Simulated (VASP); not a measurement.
# CsAgAs (P6_3/mmc) in VASP: single point with PBE

Aim: the single point of CsAgAs with PBE.

Everything below comes from runs of VASP 6.6.1. Logs are shortened: lines on timing, memory, paths and dates and some standing lists are left out, and cuts for length are marked.

### 1 The structure

Symmetry: P6_3/mmc, No. 194, hexagonal system. Conventional cell: a = 4.459 Å, b = 4.459 Å, c = 11.731 Å, α = 90.00°, β = 90.00°, γ = 120.00°. Cs (site symmetry -3m) is surrounded by 6 As at 3.90 Å and 6 Ag at 3.90 Å and 6 Cs at 4.46 Å. Ag (site symmetry -6m2) is surrounded by 3 As at 2.57 Å. Around As (site symmetry -6m2) lie 3 Ag at 2.57 Å.

The cell was built by a generator and needn't be a form met in nature.

### 2 Single point, PBE

INCAR reads:

```
SYSTEM = CsAgAs
PREC = Accurate
ENCUT = 520
EDIFF = 1E-6
ISMEAR = 0
SIGMA = 0.1
LREAL = .FALSE.
LASPH = .TRUE.
NELM = 100
ALGO = Fast
ISIF = 2
LWAVE = .FALSE.
LCHARG = .TRUE.
GGA = PE
LELF = .TRUE.
LVHAR = .TRUE.
NBANDS = 34
```

KPOINTS reads:

```
Automatic mesh
0
G
  12 12 4
  0 0 0
```

POSCAR reads:

```
CsAgAs
1.0
    4.4592579713     -0.0000000028      0.0000000000
   -2.2296289832      3.8618306865      0.0000000000
    0.0000000000      0.0000000000     11.7312255271
Cs Ag As
2 2 2
Direct
    0.0000000000      0.0000000000      0.0000000000
    0.0000000000      0.0000000000      0.5000000000
    0.3333333333      0.6666666667      0.2500000000
    0.6666666667      0.3333333333      0.7500000000
    0.3333333333      0.6666666667      0.7500000000
    0.6666666667      0.3333333333      0.2500000000
```

Potentials or basis: VASP PAW PBE potentials, release 64 (Cs_sv, Ag, As).

Run with:

```sh
cat potpaw_PBE.64/Cs_sv/POTCAR potpaw_PBE.64/Ag/POTCAR potpaw_PBE.64/As/POTCAR > POTCAR
mpirun -np 1 vasp_std > vasp.out
```

OUTCAR:

```text
SYSTEM = CsAgAs
   PREC = Accurate
   ENCUT = 520
   EDIFF = 1E-6
   ISMEAR = 0
   LREAL = .FALSE.
   LASPH = .TRUE.
   NELM = 100
   ISIF = 2
   GGA = PE

 ion  position               nearest neighbor table
   1  0.000  0.000  0.000-
   2  0.000  0.000  0.500-
   3  0.333  0.667  0.250-   6 2.57   6 2.57   6 2.57
   4  0.667  0.333  0.750-   5 2.57   5 2.57   5 2.57
   5  0.333  0.667  0.750-   4 2.57   4 2.57   4 2.57
   6  0.667  0.333  0.250-   3 2.57   3 2.57   3 2.57

  LATTYP: Found a hexagonal cell.
 ALAT       =     4.4592579713
 C/A-ratio  =     2.6307573149

  Lattice vectors:

 A1 = (   4.4592579713,  -0.0000000028,   0.0000000000)
 A2 = (  -2.2296289832,   3.8618306865,   0.0000000000)
 A3 = (   0.0000000000,   0.0000000000,  11.7312255271)

Analysis of symmetry for initial positions (statically):
=====================================================================
 Subroutine PRICEL returns:
 Original cell was already a primitive cell.

 Routine SETGRP: Setting up the symmetry group for a
 hexagonal supercell.

 Subroutine GETGRP returns: Found 24 space group operations
 (whereof 12 operations were pure point group operations)
 out of a pool of 24 trial point group operations.

The static configuration has the point symmetry D_3d.
 The point group associated with its full space group is D_6h.

Analysis of symmetry for dynamics (positions and initial velocities):
=====================================================================
 Subroutine PRICEL returns:
 Original cell was already a primitive cell.

 Routine SETGRP: Setting up the symmetry group for a
 hexagonal supercell.

 Subroutine GETGRP returns: Found 24 space group operations
 (whereof 12 operations were pure point group operations)
 out of a pool of 24 trial point group operations.

The dynamic configuration has the point symmetry D_3d.
 The point group associated with its full space group is D_6h.

 Subroutine INISYM returns: Found 24 space group operations
 (whereof 12 operations are pure point group operations),
 and found     1 'primitive' translations

----------------------------------------------------------------------------------------

                                     Primitive cell

  volume of cell :     202.0223

  direct lattice vectors                    reciprocal lattice vectors
     4.459257971 -0.000000003  0.000000000     0.224252557  0.129472274  0.000000000
[... 99 lines left out ...]
   NFREE  =      0    steps in history (QN), initial steepest desc. (CG)
   ISIF   =      2    stress and relaxation
   ISYM   =      2    0-nonsym 1-usesym 2-fastsym
   POTIM  = 0.5000    time-step for ionic-motion
   TEBEG  =    0.0;   TEEND  =   0.0 temperature during run
   PSTRESS=    0.0 pullay stress
   NELECT =      50.0000    total number of electrons
   NUPDOWN=      -1.0000    fix difference up-down
   EMIN   =  10.00;   EMAX   =-10.00  energy-range for DOS
   EFERMI =   0.00;   METHOD = LEGACY
   ISMEAR =     0;   SIGMA  =   0.10  broadening in eV -4-tet -1-fermi 0-gaus
   EFERMI_NEDOS =   21; number of points for ismear=-14 and -15
   IALGO  =     68    algorithm
   IMIX   =      4    mixing-type and parameters
     AMIX     =   0.40;   BMIX     =  1.00
     AMIX_MAG =   1.60;   BMIX_MAG =  1.00
  volume/ion in A,a.u.               =      33.67       227.22
  Fermi-wavevector in a.u.,A,eV,Ry     =   1.027855  1.942364 14.374357  1.056485
  Thomas-Fermi vector in A             =   2.161821
   LORBIT       =      0    0 simple, 1 ext, 2 COOP (PROOUT), +10 PAW based schemes
   GGA     = PE    functional components
   LHFCALC =     F    Hartree Fock is set to
   AEXX    =    0.0000 exact exchange contribution
   IVDW    =     0    specifies the selected vdW correction
   LEPSILON=     F    determine dielectric tensor
   LRPA    =     F    only Hartree local field effects (RPA)
 non-spin polarized calculation
 RMM-DIIS sequential band-by-band and
 Gauss-broadening in eV      SIGMA  =   0.10
  energy-cutoff  :      520.00
  volume of cell :      202.02
 maximum number of plane-waves:      5480
 NGX is ok and might be reduce to    36
   NGX = 17   NGY = 17   NGZ = 43

 number of electron      50.0000006 magnetization

 Free energy of the ion-electron system (eV)
  ---------------------------------------------------
  ext. energy  EPLUGINS =         0.00000000
  ---------------------------------------------------
  free energy    TOTEN  =       -17.53975291 eV

  energy without entropy =      -17.50496016  energy(sigma->0) =      -17.52235653

 E-fermi :   2.5469     XC(G=0):  -8.6347

 val. band max:        2.5459096520   @ k =   0.2500   0.0833   0.0000
 cond. band min:       2.5520580082   @ k =   0.2500   0.0833   0.2500
 fundamental gap:      0.0061483562
 Fermi energy:         2.5469454767

 k-point     1 :       0.0000    0.0000    0.0000
  band No.  band energies     occupation
      1     -19.2569      2.00000
      2     -19.2547      2.00000
      3      -7.8578      2.00000
      4      -7.5731      2.00000
      5      -6.1116      2.00000
      6      -5.8561      2.00000
[... 877 lines left out ...]
     33       7.6492      0.00000
     34       8.3122      0.00000

 [... further k-points ...]

------------------------ aborting loop because EDIFF is reached ----------------------------------------

  FORCE on cell =-STRESS in cart. coord.  units (eV):
  Direction    XX          YY          ZZ          XY          YZ          ZX
  --------------------------------------------------------------------------------------
  -------------------------------------------------------------------------------------
  Total        0.1140848      0.1140848      0.0796761      0.0000000      0.0000000      0.0000000
  in kB        0.9047717      0.9047717      0.6318874      0.0000000      0.0000000      0.0000000
  external PRESSURE =       0.8138103 kB  Pullay stress =       0.0000000 kB

 VOLUME and BASIS-vectors are now :
 -----------------------------------------------------------------------------
  energy-cutoff  :      520.00
  volume of cell :      202.02
      direct lattice vectors                 reciprocal lattice vectors
     4.459257971 -0.000000003  0.000000000     0.224252557  0.129472274  0.000000000
    -2.229628983  3.861830686  0.000000000     0.000000000  0.258944548  0.000000000
     0.000000000  0.000000000 11.731225527     0.000000000  0.000000000  0.085242586

 POSITION                                       TOTAL-FORCE (eV/Angst)
 -----------------------------------------------------------------------------------
      0.00000      0.00000      0.00000        -0.000000     -0.000000     -0.000000
      0.00000      0.00000      5.86561        -0.000000     -0.000000     -0.000000
      0.00000      2.57455      2.93281         0.000000      0.000000     -0.000000
      2.22963      1.28728      8.79842        -0.000000     -0.000000      0.000000
      0.00000      2.57455      8.79842         0.000000      0.000000     -0.000000
      2.22963      1.28728      2.93281         0.000000     -0.000000     -0.000000
 -----------------------------------------------------------------------------------
    total drift:                               -0.000000      0.000000      0.000000

  FREE ENERGIE OF THE ION-ELECTRON SYSTEM (eV)
  ---------------------------------------------------
  free  energy   TOTEN  =       -17.5397529086 eV

  energy  without entropy=      -17.5049601552  energy(sigma->0) =      -17.52235653
```

Run time: 3.7 min. Hardware: 1 thread of Intel Xeon 6975P-C (Granite Rapids), shared host; peak memory 0.58 GiB.

Results:

- Free energy: -17.5398 eV
- Pressure: 0.1 GPa
- Band gap on the k mesh: none (metal or under the smearing width)

Levels at points of the mesh, in eV from the Fermi level:
| k point | band 21 | band 22 | band 23 | band 24 | band 25 | band 26 | band 27 | band 28 | band 29 | band 30 |
| --- | --- | --- | --- | --- | --- | --- | --- | --- | --- | --- |
| (0.00, 0.00, 0.00) | -1.82 | -0.68 | 1.29 | 1.30 | 1.30 | 1.43 | 1.43 | 2.34 | 2.49 | 3.05 |
| (0.50, 0.00, 0.00) | -2.96 | -2.54 | -0.53 | -0.44 | -0.31 | 0.16 | 1.67 | 2.43 | 3.45 | 3.89 |
| (0.00, 0.00, 0.50) | -1.33 | -1.33 | 1.36 | 1.36 | 1.36 | 1.36 | 1.96 | 1.96 | 2.68 | 2.68 |
| (0.50, 0.00, 0.50) | -2.77 | -2.77 | -0.43 | -0.43 | -0.17 | -0.17 | 2.16 | 2.16 | 3.41 | 3.41 |
